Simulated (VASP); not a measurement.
Input:

```yaml
crystal:
  lattice:
    - [1.70361, -2.95074, 0.00000]
    - [1.70361, 2.95074, 0.00000]
    - [0.00000, 0.00000, 6.14557]
  atoms:
    - { symbol: Ti, position: [0.00000, 0.00000, 0.00000] }
    - { symbol: S, position: [0.33333, 0.66667, 0.23177] }
    - { symbol: S, position: [0.66667, 0.33333, 0.76823] }
```

The numbers are results of PBE GGA, VASP's PBE PAW potentials (set 64) (plane waves; VASP), not measurements. Settings: 480 eV cut-off, 16×16×8 Γ-centred mesh, first-order Methfessel-Paxton smearing of 0.10 eV, potentials Ti_sv S.

Without a dispersion term in the relaxation, distances and binding between the weakly bound layers, chains or molecules are unreliable, and so is what depends on them.

Each row applies one change to this cell, which was relaxed at other settings and keeps the small stress of the first row; at a fixed cut-off the stress holds a Pulay part, so it need not integrate to ΔE exactly. The first row is a single point with the ions left as given, while the strained rows relax them, so its stress lies off their trend: compare the strained rows with one another. The energy still falls at +3.0 %, so the starting c is not the minimum at these settings. Stress is in GPa, positive when the cell is compressed.

| change | ΔE (meV/atom) | σxx | σyy | σzz | largest shear component, with its sign (GPa) |
|---|---|---|---|---|---|
| none | 0.0 | 0.18 | 0.18 | 0.03 | 0.00 |
| uniaxial strain of +0.5 % along z with the ions relaxed | -0.3 | 0.31 | 0.31 | 0.25 | 0.00 |
| uniaxial strain of -0.5 % along z with the ions relaxed | 0.2 | 0.34 | 0.34 | 0.37 | 0.00 |
| uniaxial strain of +1.0 % along z with the ions relaxed | -0.5 | 0.29 | 0.29 | 0.21 | 0.00 |
| uniaxial strain of -1.0 % along z with the ions relaxed | 0.6 | 0.35 | 0.35 | 0.43 | 0.00 |
| uniaxial strain of +1.5 % along z with the ions relaxed | -0.7 | 0.28 | 0.28 | 0.16 | 0.00 |
| uniaxial strain of -1.5 % along z with the ions relaxed | 0.9 | 0.37 | 0.37 | 0.50 | 0.00 |
| uniaxial strain of +2.0 % along z with the ions relaxed | -0.9 | 0.27 | 0.27 | 0.12 | 0.00 |
| uniaxial strain of -2.0 % along z with the ions relaxed | 1.3 | 0.39 | 0.39 | 0.58 | 0.00 |
| uniaxial strain of +2.5 % along z with the ions relaxed | -1.0 | 0.26 | 0.26 | 0.09 | 0.00 |
| uniaxial strain of -2.5 % along z with the ions relaxed | 1.8 | 0.41 | 0.41 | 0.67 | 0.00 |
| uniaxial strain of +3.0 % along z with the ions relaxed | -1.1 | 0.25 | 0.25 | 0.06 | 0.00 |
| uniaxial strain of -3.0 % along z with the ions relaxed | ___ | ___ | ___ | ___ | ___ |

Question: Some entries are withheld; supply them.

Answer: 
- uniaxial strain of -3.0 % along z with the ions relaxed, ΔE (meV/atom): 2.3
- uniaxial strain of -3.0 % along z with the ions relaxed, σxx: 0.43
- uniaxial strain of -3.0 % along z with the ions relaxed, σyy: 0.43
- uniaxial strain of -3.0 % along z with the ions relaxed, σzz: 0.74
- uniaxial strain of -3.0 % along z with the ions relaxed, largest shear component, with its sign (GPa): 0.00

Failed runs are left out, and for metals the shear rows, which the mesh's noise covers.

The compound is TiS2 in the 1T layered structure.
